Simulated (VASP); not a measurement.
VASP runs on Li3Sb (space group P6_3/mmc) share one base input (PBEsol GGA, plane waves, VASP's PBE PAW potentials (set 64)) and change the settings named in each case.

**INCAR**
```
! general
SYSTEM  = Li3Sb
PREC    = Accurate
ENCUT   = 400
LREAL   = F
LASPH   = T

! electronic loop
EDIFF   = 1E-6   ! SCF stop (eV)
NELM    = 100
ALGO    = Normal
LMAXMIX = 4   ! l cut-off of mixed one-centre charges

! smearing
ISMEAR  = -1
SIGMA   = 0.02

! functional
GGA     = PS

! ions
ISIF    = 2   ! forces and stress, cell fixed

! output
LWAVE   = F
LCHARG  = F
```

**KPOINTS**
```
kpoints
0
gamma
4 4 2
0 0 0
```

**POSCAR**
```
Li3Sb
1
    4.6723200000     0.0000000000     0.0000000000
   -2.3361600000     4.0463480000     0.0000000000
    0.0000000000     0.0000000000     8.3031600000
Li Sb
6 2
Direct
  0.3333330000   0.6666670000   0.9126300000
  0.6666670000   0.3333330000   0.0873700000
  0.6666670000   0.3333330000   0.4126300000
  0.3333330000   0.6666670000   0.5873700000
  0.0000000000   0.0000000000   0.2500000000
  0.0000000000   0.0000000000   0.7500000000
  0.6666670000   0.3333330000   0.7500000000
  0.3333330000   0.6666670000   0.2500000000
```

POTCAR, in this order: Li_sv Sb (PBE.64 set). Program: vasp_std.

| change | E(σ→0) (eV/atom) | pressure (GPa) |
|---|---|---|
| base run | -3.2655 | -2.36 |
| GGA removed, POTCAR Li_sv Sb (LDA.64 set) | -3.4295 | -3.88 |
| GGA_COMPAT = .FALSE., LNONCOLLINEAR = .TRUE., LSORBIT = .TRUE., MAGMOM = 0.0 0.0 0.0 0.0 0.0 0.0 0.0 0.0 0.0 0.0 0.0 0.0 0.0 0.0 0.0 0.0 0.0 0.0 0.0 0.0 0.0 0.0 0.0 0.0, program vasp_ncl | -3.2800 | [?] |
| KPOINTS 7×7×4 Γ-centred mesh | -3.2720 | [?] |

### Question
What belongs in the gaps?

### Answer

- KPOINTS 7×7×4 Γ-centred mesh, pressure (GPa): -2.44
- GGA_COMPAT = .FALSE., LNONCOLLINEAR = .TRUE., LSORBIT = .TRUE., MAGMOM = 0.0 0.0 0.0 0.0 0.0 0.0 0.0 0.0 0.0 0.0 0.0 0.0 0.0 0.0 0.0 0.0 0.0 0.0 0.0 0.0 0.0 0.0 0.0 0.0, program vasp_ncl, pressure (GPa): -2.35

Energies of different potentials or functionals have different zeros.  Unless said otherwise, spin-orbit coupling is left out, though it shifts the bands of the heavy elements here. At 400 eV the pressure can carry a Pulay error.

Left out are runs that ran out of time, are held back, or changed the cell or the kind of run, fixed moments of cells without a moment, rows past the twelfth, gaps on odd meshes, pressures of charged cells and columns that move by less than the noise.

The structure comes from a computed database's Li3Sb entry (P6_3/mmc); how it stands against other phases isn't given here. The cell was not relaxed at this level.
